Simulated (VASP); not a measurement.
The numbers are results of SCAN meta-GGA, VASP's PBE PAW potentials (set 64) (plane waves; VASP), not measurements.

Input for VASP

POSCAR:
```
ZnF2
1
    4.6372236234     0.0000000000     0.0000000000
    0.0000000000     4.6372236234     0.0000000000
    0.0000000000     0.0000000000     3.0933044466
Zn F
2 4
Direct
  0.0000000000   0.0000000000   0.0000000000
  0.5000000000   0.5000000000   0.5000000000
  0.3030516800   0.3030516800   1.0000000000
  0.8030516800   0.1969483200   0.5000000000
  0.1969483200   0.8030516800   0.5000000000
  0.6969483200   0.6969483200   0.0000000000
```

**KPOINTS**
```
kpoints
0
Gamma
  5 5 7
```

### INCAR
```
SYSTEM = ZnF2
PREC = Accurate
ENCUT = 520
EDIFF = 1E-7
NELM = 100
ALGO = Normal
LREAL = .FALSE.
LASPH = .TRUE.
ISMEAR = 0
SIGMA = 0.05
METAGGA = SCAN
LMIXTAU = .TRUE.
LMAXMIX = 4
LWAVE = .FALSE.
LCHARG = .FALSE.
ISIF = 4
IBRION = 2
NSW = 30
EDIFFG = -0.01
```

POTCAR, in this order: Zn F (PBE.64 set). Program: vasp_std.

The run wrote:

**OSZICAR**
```
...
DAV:   9    -0.550587346652E+02    0.10049E+02   -0.18961E+00  2176   0.381E+01    0.102E+00
DAV:  10    -0.560999125483E+02   -0.10412E+01   -0.98972E-01  1502   0.989E+00    0.113E+00
DAV:  11    -0.560993727064E+02    0.53984E-03   -0.30482E-02  1761   0.164E+00    0.130E+00
DAV:  12    -0.560899715643E+02    0.94011E-02   -0.71079E-04  2431   0.906E-01    0.118E+00
DAV:  13    -0.561187293391E+02   -0.28758E-01   -0.11018E-02  1590   0.326E+00    0.901E-01
DAV:  14    -0.560719993375E+02    0.46730E-01   -0.40190E-02  2131   0.846E+00    0.127E+00
DAV:  15    -0.561153845334E+02   -0.43385E-01   -0.55198E-02  2412   0.564E+00    0.213E+00
DAV:  16    -0.561411897989E+02   -0.25805E-01   -0.17314E-02  2070   0.164E+00    0.239E+00
DAV:  17    -0.561756986714E+02   -0.34509E-01   -0.98888E-03  1752   0.189E+00    0.214E+00
DAV:  18    -0.561776924463E+02   -0.19938E-02   -0.23749E-03  2017   0.129E+00    0.199E+00
DAV:  19    -0.561784104816E+02   -0.71804E-03   -0.62148E-04  1572   0.300E-01    0.199E+00
DAV:  20    -0.561768131527E+02    0.15973E-02   -0.31621E-04  1530   0.495E-01    0.190E+00
DAV:  21    -0.561737335042E+02    0.30796E-02   -0.14259E-03  1572   0.158E+00    0.160E+00
DAV:  22    -0.561701974234E+02    0.35361E-02   -0.43845E-03  1818   0.226E+00    0.116E+00
DAV:  23    -0.561696117765E+02    0.58565E-03   -0.20805E-03  2253   0.803E-01    0.988E-01
DAV:  24    -0.561689889438E+02    0.62283E-03   -0.42132E-04  1540   0.705E-01    0.803E-01
DAV:  25    -0.561680245255E+02    0.96442E-03   -0.30434E-03  1716   0.217E+00    0.291E-01
DAV:  26    -0.561680955953E+02   -0.71070E-04   -0.18237E-03  2078   0.981E-01    0.811E-02
DAV:  27    -0.561681313219E+02   -0.35727E-04   -0.45202E-04  1665   0.170E-01    0.506E-02
DAV:  28    -0.561681516707E+02   -0.20349E-04   -0.93130E-06  1701   0.795E-02    0.281E-02
DAV:  29    -0.561681686134E+02   -0.16943E-04   -0.17206E-05  2090   0.755E-02    0.119E-02
DAV:  30    -0.561681717940E+02   -0.31806E-05   -0.95343E-06  2309   0.423E-02    0.609E-03
DAV:  31    -0.561681769630E+02   -0.51690E-05   -0.17605E-06  1697   0.315E-02    0.331E-03
DAV:  32    -0.561681747308E+02    0.22322E-05   -0.30578E-07  1389   0.104E-02    0.252E-03
DAV:  33    -0.561681750609E+02   -0.33006E-06   -0.17586E-07  1008   0.933E-03    0.182E-03
DAV:  34    -0.561681731299E+02    0.19310E-05   -0.32336E-07  1330   0.702E-03    0.571E-04
DAV:  35    -0.561681731529E+02   -0.23037E-07   -0.24765E-08   793   0.226E-03
   1 F= -.56168173E+02 E0= -.56168173E+02  d E =-.561682E+02
       N       E                     dE             d eps       ncg     rms          rms(c)
DAV:   1    -0.561692133371E+02   -0.10402E-02   -0.23276E-01  1488   0.377E+00    0.306E-01
DAV:   2    -0.561688717862E+02    0.34155E-03   -0.11005E-02  1691   0.939E-01    0.178E-01
DAV:   3    -0.561683329199E+02    0.53887E-03   -0.11934E-03  1572   0.403E-01    0.528E-02
DAV:   4    -0.561686188293E+02   -0.28591E-03   -0.76983E-04  1502   0.329E-01    0.102E-02
DAV:   5    -0.561686329653E+02   -0.14136E-04   -0.55810E-04  1502   0.263E-01    0.964E-03
DAV:   6    -0.561688535632E+02   -0.22060E-03   -0.11263E-04  1502   0.117E-01    0.388E-03
DAV:   7    -0.561688486556E+02    0.49076E-05   -0.77307E-06  1712   0.296E-02    0.155E-03
DAV:   8    -0.561688591683E+02   -0.10513E-04   -0.94322E-06  1502   0.337E-02    0.675E-04
DAV:   9    -0.561688595310E+02   -0.36268E-06   -0.25652E-07  1335   0.580E-03    0.403E-04
DAV:  10    -0.561688592442E+02    0.28684E-06   -0.29912E-08   793   0.267E-03    0.285E-04
DAV:  11    -0.561688595366E+02   -0.29242E-06   -0.11643E-08   779   0.190E-03    0.881E-05
DAV:  12    -0.561688596059E+02   -0.69290E-07   -0.10061E-08   772   0.108E-03
   2 F= -.56168860E+02 E0= -.56168860E+02  d E =-.686453E-03
       N       E                     dE             d eps       ncg     rms          rms(c)
DAV:   1    -0.561697401356E+02   -0.88060E-03   -0.41140E-01  1488   0.501E+00    0.406E-01
DAV:   2    -0.561691307902E+02    0.60935E-03   -0.19365E-02  1698   0.124E+00    0.236E-01
DAV:   3    -0.561682118686E+02    0.91892E-03   -0.20532E-03  1574   0.532E-01    0.698E-02
DAV:   4    -0.561686925931E+02   -0.48072E-03   -0.13197E-03  1488   0.432E-01    0.134E-02
DAV:   5    -0.561687043536E+02   -0.11761E-04   -0.98772E-04  1488   0.350E-01    0.128E-02
DAV:   6    -0.561691073227E+02   -0.40297E-03   -0.20590E-04  1502   0.159E-01    0.504E-03
DAV:   7    -0.561690978921E+02    0.94306E-05   -0.14089E-05  1712   0.399E-02    0.195E-03
DAV:   8    -0.561691140486E+02   -0.16157E-04   -0.14608E-05  1502   0.419E-02    0.890E-04
DAV:   9    -0.561691145762E+02   -0.52760E-06   -0.44776E-07  1603   0.764E-03    0.488E-04
DAV:  10    -0.561691143638E+02    0.21248E-06   -0.72911E-08   968   0.341E-03    0.322E-04
DAV:  11    -0.561691148251E+02   -0.46132E-06   -0.38562E-08   926   0.301E-03    0.944E-05
DAV:  12    -0.561691148212E+02    0.38699E-08   -0.12285E-08   765   0.131E-03
   3 F= -.56169115E+02 E0= -.56169115E+02  d E =-.941668E-03
       N       E                     dE             d eps       ncg     rms          rms(c)
DAV:   1    -0.561691187976E+02   -0.39725E-05   -0.17863E-03  1488   0.330E-01    0.267E-02
DAV:   2    -0.561691176881E+02    0.11095E-05   -0.84300E-05  1691   0.827E-02    0.156E-02
DAV:   3    -0.561691191117E+02   -0.14236E-05   -0.91884E-06  1590   0.363E-02    0.464E-03
DAV:   4    -0.561691228871E+02   -0.37754E-05   -0.60198E-06  1502   0.292E-02    0.908E-04
DAV:   5    -0.561691231587E+02   -0.27158E-06   -0.39634E-06  1502   0.222E-02    0.823E-04
DAV:   6    -0.561691245056E+02   -0.13470E-05   -0.83005E-07  1502   0.101E-02    0.351E-04
DAV:   7    -0.561691242754E+02    0.23024E-06   -0.80185E-08  1094   0.314E-03    0.143E-04
DAV:   8    -0.561691243387E+02   -0.63300E-07   -0.82900E-08   926   0.316E-03
   4 F= -.56169124E+02 E0= -.56169124E+02  d E =-.951186E-03
       N       E                     dE             d eps       ncg     rms          rms(c)
DAV:   1    -0.561695339595E+02   -0.40968E-03   -0.46134E-02  1488   0.170E+00    0.161E-01
DAV:   2    -0.561692809502E+02    0.25301E-03   -0.13931E-03  1628   0.399E-01    0.983E-02
DAV:   3    -0.561690137978E+02    0.26715E-03   -0.42945E-04  1653   0.244E-01    0.143E-02
DAV:   4    -0.561691974642E+02   -0.18367E-03   -0.25474E-04  1488   0.179E-01    0.470E-03
DAV:   5    -0.561692248332E+02   -0.27369E-04   -0.85053E-05  1488   0.100E-01    0.363E-03
DAV:   6    -0.561692536974E+02   -0.28864E-04   -0.15447E-05  1516   0.448E-02    0.939E-04
DAV:   7    -0.561692532482E+02    0.44916E-06   -0.12336E-06  1649   0.123E-02    0.354E-04
DAV:   8    -0.561692536716E+02   -0.42340E-06   -0.26239E-07  1207   0.535E-03    0.194E-04
DAV:   9    -0.561692538212E+02   -0.14955E-06   -0.28936E-08   982   0.192E-03    0.972E-05
DAV:  10    -0.561692539151E+02   -0.93923E-07   -0.10505E-08   786   0.123E-03
   5 F= -.56169254E+02 E0= -.56169254E+02  d E =-.129576E-03
       N       E                     dE             d eps       ncg     rms          rms(c)
DAV:   1    -0.561699050165E+02   -0.65120E-03   -0.10102E-01  1488   0.251E+00    0.239E-01
DAV:   2    -0.561693486181E+02    0.55640E-03   -0.30528E-03  1628   0.591E-01    0.145E-01
DAV:   3    -0.561687780512E+02    0.57057E-03   -0.94774E-04  1653   0.361E-01    0.211E-02
DAV:   4    -0.561691866871E+02   -0.40864E-03   -0.56047E-04  1488   0.265E-01    0.701E-03
DAV:   5    -0.561692458956E+02   -0.59209E-04   -0.18510E-04  1488   0.148E-01    0.543E-03
DAV:   6    -0.561693076890E+02   -0.61793E-04   -0.33820E-05  1502   0.665E-02    0.140E-03
DAV:   7    -0.561693070984E+02    0.59054E-06   -0.26809E-06  1649   0.182E-02    0.511E-04
DAV:   8    -0.561693076900E+02   -0.59152E-06   -0.53454E-07  1607   0.747E-03    0.290E-04
DAV:   9    -0.561693079607E+02   -0.27075E-06   -0.49584E-08   996   0.249E-03    0.141E-04
DAV:  10    -0.561693079733E+02   -0.12582E-07   -0.22195E-08   856   0.161E-03
   6 F= -.56169308E+02 E0= -.56169308E+02  d E =-.183635E-03
```

File OUTCAR:
```
------------------------ aborting loop because EDIFF is reached ----------------------------------------
  FORCE on cell =-STRESS in cart. coord.  units (eV):
  Direction    XX          YY          ZZ          XY          YZ          ZX
  --------------------------------------------------------------------------------------
  Total        1.8960994      1.8960994      1.8739382     -0.0000000      0.0000000      0.0000000
  in kB       45.6702021     45.6702021     45.1364185     -0.0000000      0.0000000      0.0000000
  external PRESSURE =      45.4922743 kB  Pullay stress =       0.0000000 kB
  volume of cell :       66.52
      direct lattice vectors                 reciprocal lattice vectors
     4.622021456 -0.000000000  0.000000000     0.216355551  0.000000000  0.000000000
    -0.000000000  4.622021456  0.000000000     0.000000000  0.216355551  0.000000000
     0.000000000  0.000000000  3.113686120     0.000000000  0.000000000  0.321162751
 POSITION                                       TOTAL-FORCE (eV/Angst)
 -----------------------------------------------------------------------------------
      0.00000      0.00000      0.00000         0.000000      0.000000      0.000000
      2.31101      2.31101      1.55684         0.000000      0.000000      0.000000
      1.39894      1.39894      0.00000         0.005029      0.005029     -0.000000
      3.70995      0.91207      1.55684         0.005029     -0.005029      0.000000
      0.91207      3.70995      1.55684        -0.005029      0.005029      0.000000
      3.22308      3.22308      0.00000        -0.005029     -0.005029      0.000000
 -----------------------------------------------------------------------------------
    total drift:                                0.000000      0.000000      0.000000
  FREE ENERGIE OF THE ION-ELECTRON SYSTEM (eV)
  ---------------------------------------------------
  free  energy   TOTEN  =       -56.1693079733 eV

  energy  without entropy=      -56.1693079733  energy(sigma->0) =      -56.16930797

 reached required accuracy - stopping structural energy minimisation
```
(Selected blocks of OUTCAR.)

CONTCAR:
```
ZnF2
   1.00000000000000
     4.6220214560784081   -0.0000000000000000    0.0000000000000000
    -0.0000000000000000    4.6220214560784081    0.0000000000000000
     0.0000000000000000    0.0000000000000000    3.1136861200495911
  Zn              F
     2     4
Direct
     0.0000000000000000    0.0000000000000000    0.0000000000000000
     0.5000000000000000    0.5000000000000000    0.5000000000000000
     0.3026684196942744    0.3026684196942744    0.0000000000000000
     0.8026684196942744    0.1973315803057255    0.5000000000000000
     0.1973315803057255    0.8026684196942744    0.5000000000000000
     0.6973315803057256    0.6973315803057256    0.0000000000000000
```

The compound is ZnF2 in the rutile structure. This cell is one point of a volume scan, at 0.97 of the reference volume. Symmetry was kept, so distortions that lower it aren't found.
